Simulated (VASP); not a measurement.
A 71-atom supercell of AlN (wurtzite) holds N vacancy in charge state +2. It is relaxed twice, with the total moment held at 1 and at 3 μB. The numbers are results of PBE GGA, VASP's PBE PAW potentials (set 64) (plane waves; VASP 6.6.1), not measurements. Numerical set-up: PREC = Normal, LREAL = Auto, ISYM = 0, NELECT = 281.0, EDIFF = 1E-5, 400 eV cut-off, 1×1×1 Γ-centred mesh, Gaussian smearing of 0.050 eV, potentials Al N.

The cell is charged, with a uniform compensating background. The supercell is sampled at Γ alone, which is coarse: total energies, pressure and levels can be off, energies of defects by several tenths of an eV.

Which spin state lies lower, and by how much?

The state with 1 μB lies lower, by 3.71 eV.

The cell is a supercell with a defect, built from AlN (wurtzite).
